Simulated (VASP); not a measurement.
Output of a VASP run:

### OUTCAR
```
 ion  position               nearest neighbor table
   1  0.000  0.000  0.000-   2 2.88   2 2.88   2 2.88   2 2.88
   2  0.250  0.250  0.250-   1 2.88   1 2.88   1 2.88   1 2.88
  LATTYP: Found a face centered cubic cell.
 ALAT       =     6.6554089454
 Subroutine PRICEL returns:
 Original cell was already a primitive cell.
 Subroutine GETGRP returns: Found 48 space group operations
The static configuration has the point symmetry T_d .
 The point group associated with its full space group is O_h .
The dynamic configuration has the point symmetry T_d .
 Subroutine INISYM returns: Found 48 space group operations
 Subroutine IBZKPT returns following result:
 Found     35 irreducible k-points:

 Following reciprocal coordinates:
            Coordinates               Weight
  0.000000  0.000000  0.000000      1.000000
  0.111111  0.000000  0.000000      8.000000
  0.222222  0.000000  0.000000      8.000000
  0.333333  0.000000  0.000000      8.000000
  0.444444  0.000000  0.000000      8.000000
  0.111111  0.111111  0.000000      6.000000
  0.222222  0.111111  0.000000     24.000000
  0.333333  0.111111  0.000000     24.000000
  0.444444  0.111111  0.000000     24.000000
 -0.444444  0.111111  0.000000     24.000000
 -0.333333  0.111111  0.000000     24.000000
 -0.222222  0.111111  0.000000     24.000000
 -0.111111  0.111111  0.000000     12.000000
  0.222222  0.222222  0.000000      6.000000
  0.333333  0.222222  0.000000     24.000000
  0.444444  0.222222  0.000000     24.000000
 -0.444444  0.222222  0.000000     24.000000
 -0.333333  0.222222  0.000000     24.000000
 -0.222222  0.222222  0.000000     12.000000
  0.333333  0.333333  0.000000      6.000000
  0.444444  0.333333  0.000000     24.000000
 -0.444444  0.333333  0.000000     24.000000
 -0.333333  0.333333  0.000000     12.000000
  0.444444  0.444444  0.000000      6.000000
 -0.444444  0.444444  0.000000     12.000000
  0.333333  0.222222  0.111111     24.000000
  0.444444  0.222222  0.111111     48.000000
 -0.444444  0.222222  0.111111     48.000000
  0.444444  0.333333  0.111111     24.000000
 -0.444444  0.333333  0.111111     48.000000
 -0.333333  0.333333  0.111111     48.000000
 -0.222222  0.333333  0.111111     24.000000
 -0.444444  0.444444  0.111111     24.000000
 -0.333333  0.444444  0.111111     24.000000
 -0.333333  0.444444  0.222222     24.000000
   k-points           NKPTS =     35   k-points in BZ     NKDIM =     35   number of bands    NBANDS=      8
   number of dos      NEDOS =    301   number of ions     NIONS =      2
   total plane-waves  NPLWV =  46656
   dimension x,y,z NGX =    36 NGY =   36 NGZ =   36
   dimension x,y,z NGXF=    72 NGYF=   72 NGZF=   72
   ions per type =               2
   PREC   = accura    normal or accurate (medium, high low for compatibility)
   ISTART =      0    job   : 0-new  1-cont  2-samecut
   ICHARG =      2    charge: 1-file 2-atom 10-const
   ISPIN  =      1    spin polarized calculation?
   LNONCOLLINEAR =      F non collinear calculations
   LSORBIT =      F    spin-orbit coupling
   INIWAV =      1    electr: 0-lowe 1-rand  2-diag
   ENCUT  =  480.0 eV  35.28 Ry    5.94 a.u.   8.41  8.41  8.41*2*pi/ulx,y,z
   NELM   =    100;   NELMIN=  2; NELMDL= -5     # of ELM steps
   EDIFF  = 0.1E-05   stopping-criterion for ELM
   LREAL  =      F    real-space projection
   NLSPLINE    = F    spline interpolate recip. space projectors
   LMAXMIX     =    4 max onsite mixed and CHGCAR
   VOSKOWN=      0    Vosko Wilk Nusair interpolation
   EDIFFG = -.1E-01   stopping-criterion for IOM
   NSW    =     60    number of steps for IOM
   NBLOCK =      1;   KBLOCK =     60    inner block; outer block
   IBRION =      2    ionic relax: 0-MD 1-quasi-New 2-CG
   NFREE  =      1    steps in history (QN), initial steepest desc. (CG)
   ISIF   =      3    stress and relaxation
   ISYM   =      2    0-nonsym 1-usesym 2-fastsym
   TEIN   =    0.0    initial temperature
...
```

**OSZICAR**
```
       N       E                     dE             d eps       ncg     rms          rms(c)
DAV:   1     0.154379072998E+02    0.15438E+02   -0.27151E+03   560   0.683E+02
DAV:   2    -0.722789606741E+01   -0.22666E+02   -0.22194E+02   816   0.741E+01
DAV:   3    -0.773346933483E+01   -0.50557E+00   -0.50476E+00   712   0.146E+01
DAV:   4    -0.773496375235E+01   -0.14944E-02   -0.14944E-02   792   0.970E-01
DAV:   5    -0.773496493241E+01   -0.11801E-05   -0.11799E-05   752   0.243E-02    0.300E+00
DAV:   6    -0.768650569760E+01    0.48459E-01   -0.17139E-02   632   0.897E-01    0.183E+00
DAV:   7    -0.765977988045E+01    0.26726E-01   -0.43331E-02   608   0.147E+00    0.116E-01
DAV:   8    -0.766101437272E+01   -0.12345E-02   -0.15299E-03   592   0.217E-01    0.296E-02
DAV:   9    -0.766124855501E+01   -0.23418E-03   -0.30452E-04   776   0.116E-01    0.202E-02
DAV:  10    -0.766125755231E+01   -0.89973E-05   -0.36354E-05   592   0.412E-02    0.295E-03
DAV:  11    -0.766125731330E+01    0.23901E-06   -0.52875E-07   744   0.432E-03
   1 F= -.76612573E+01 E0= -.76611106E+01  d E =-.766126E+01
```

**OUTCAR**
```
------------------------ aborting loop because EDIFF is reached ----------------------------------------
  FORCE on cell =-STRESS in cart. coord.  units (eV):
  Direction    XX          YY          ZZ          XY          YZ          ZX
  --------------------------------------------------------------------------------------
  Total       -0.0035573     -0.0035573     -0.0035573      0.0000000     -0.0000000      0.0000000
  in kB       -0.0773339     -0.0773339     -0.0773339      0.0000000     -0.0000000      0.0000000
  external PRESSURE =      -0.0773339 kB  Pullay stress =       0.0000000 kB
  volume of cell :       73.70
      direct lattice vectors                 reciprocal lattice vectors
     0.000000000  3.327704473  3.327704473    -0.150253727  0.150253727  0.150253727
     3.327704473  0.000000000  3.327704473     0.150253727 -0.150253727  0.150253727
     3.327704473  3.327704473  0.000000000     0.150253727  0.150253727 -0.150253727
 POSITION                                       TOTAL-FORCE (eV/Angst)
 -----------------------------------------------------------------------------------
      0.00000      0.00000      0.00000         0.000000     -0.000000     -0.000000
      1.66385      1.66385      1.66385        -0.000000      0.000000      0.000000
 -----------------------------------------------------------------------------------
    total drift:                                0.000000      0.000000     -0.000000
  FREE ENERGIE OF THE ION-ELECTRON SYSTEM (eV)
  ---------------------------------------------------
  free  energy   TOTEN  =        -7.6612573133 eV

  energy  without entropy=       -7.6608172252  energy(sigma->0) =       -7.66111062

 reached required accuracy - stopping structural energy minimisation
```
(Selected blocks of OUTCAR.)

### POSCAR
```
Sn
1
    0.0000000000     3.3277044727     3.3277044727
    3.3277044727     0.0000000000     3.3277044727
    3.3277044727     3.3277044727     0.0000000000
Sn
2
Direct
  0.0000000000   0.0000000000   0.0000000000
  0.2500000000   0.2500000000   0.2500000000
```

Question: Write an INCAR and KPOINTS that could have produced this output.

Answer: This is not unique; one that fits is the input of the run itself, PBE GGA, plane waves, VASP's PBE PAW potentials (set 64).

### INCAR
```
ALGO = Normal
EDIFF = 1E-6
EDIFFG = -0.01
ENCUT = 480
GGA = PE
IBRION = 2
ISIF = 3
ISMEAR = 1
LASPH = .TRUE.
LCHARG = .FALSE.
LMAXMIX = 4
LREAL = .FALSE.
LWAVE = .FALSE.
NELM = 100
NSW = 60
PREC = Accurate
SIGMA = 0.1
SYSTEM = Sn
```

**KPOINTS**
```
Regular mesh
0
G
9 9 9
```

POTCAR, in this order: Sn (PBE.64 set). Program: vasp_std.

The compound is Sn in the diamond structure, grey tin, stable below 13 °C. It was relaxed first, which changed the volume by +8 %. The start is the result of an earlier pass.
